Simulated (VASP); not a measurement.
VASP ran on this input.

**INCAR**
```
SYSTEM=KSb2
PREC=Accurate; ENCUT=300; LREAL=F
LASPH=T
EDIFF=1E-6; NELM=100; ALGO=Normal
LMAXMIX=4
ISMEAR=-1; SIGMA=0.01
GGA_COMPAT=F
MAGMOM=0.0 0.0 0.0 0.0 0.0 0.0 0.0 0.0 0.0 0.0 0.0 0.0 0.0 0.0 0.0 0.0 0.0 0.0
LSORBIT=T; LNONCOLLINEAR=T
ISIF=2
LWAVE=F; LCHARG=F; LORBIT=11
```

File POSCAR:
```
KSb2
1
    7.1305850000    -2.1402200000     0.0000000000
    7.1305850000     2.1402200000     0.0000000000
   -0.6364940000     0.0000000000     7.0885920000
K Sb
2 4
Direct
  0.6317400000   0.6317400000   0.6279000000
  0.3682600000   0.3682600000   0.3721000000
  0.3137900000   0.3137900000   0.8710600000
  0.6862100000   0.6862100000   0.1289400000
  0.0543000000   0.0543000000   0.1813600000
  0.9457000000   0.9457000000   0.8186400000
```

### KPOINTS
```
Automatic mesh
0
Gamma
3 3 2
0 0 0
```

POTCAR, in this order: K_sv Sb (LDA.64 set). Program: vasp_ncl.

Write an equivalent input for the unnamed code.

One equivalent input (not run):
Unnamed-code input:
```yaml
crystal:
  lattice:
    - [7.1305850, -2.1402200, 0.0000000]
    - [7.1305850, 2.1402200, 0.0000000]
    - [-0.6364940, 0.0000000, 7.0885920]
  atoms:
    - { symbol: K, position: [0.6317400, 0.6317400, 0.6279000] }
    - { symbol: K, position: [0.3682600, 0.3682600, 0.3721000] }
    - { symbol: Sb, position: [0.3137900, 0.3137900, 0.8710600] }
    - { symbol: Sb, position: [0.6862100, 0.6862100, 0.1289400] }
    - { symbol: Sb, position: [0.0543000, 0.0543000, 0.1813600] }
    - { symbol: Sb, position: [0.9457000, 0.9457000, 0.8186400] }
kpoints:
  mp_grid: { grid: [3, 3, 2] }
hamiltonian:
  xc: lda
  pseudopotentials: { kind: paw }
magnetization: { noncollinear: true, spin_orbit: true }
scf:
  occupations: { method: fermi_dirac, width: 0.01 }
  max_iter: 100
output: { forces: true, stress: true, eigenvalues: true }
```
The two are equivalent in intent, not identical: each code has its own PAW files, so the cut-off isn't converted (ENCUT is set for VASP's; basis.ecutwfc is left out, and the unnamed code then takes the one that its files recommend); the unnamed code stops its SCF on the density residual and VASP on the energy change (EDIFF); the unnamed code's lda is the Perdew-Wang form, while the LDA potentials of VASP carry Perdew-Zunger's.

The structure comes from a computed database's KSb2 entry; how it stands against other phases isn't given here. The cell was not relaxed at this level. The k-mesh is coarse (spacing up to 0.51 per Å, 2π included), so the numbers may not be converged in it. The run is one of a series of settings (GGA_COMPAT = .FALSE., LNONCOLLINEAR = .TRUE., LSORBIT = .TRUE., MAGMOM = 0.0 0.0 0.0 0.0 0.0 0.0 0.0 0.0 0.0 0.0 0.0 0.0 0.0 0.0 0.0 0.0 0.0 0.0, program vasp_ncl against the base run), some of them coarse on purpose.
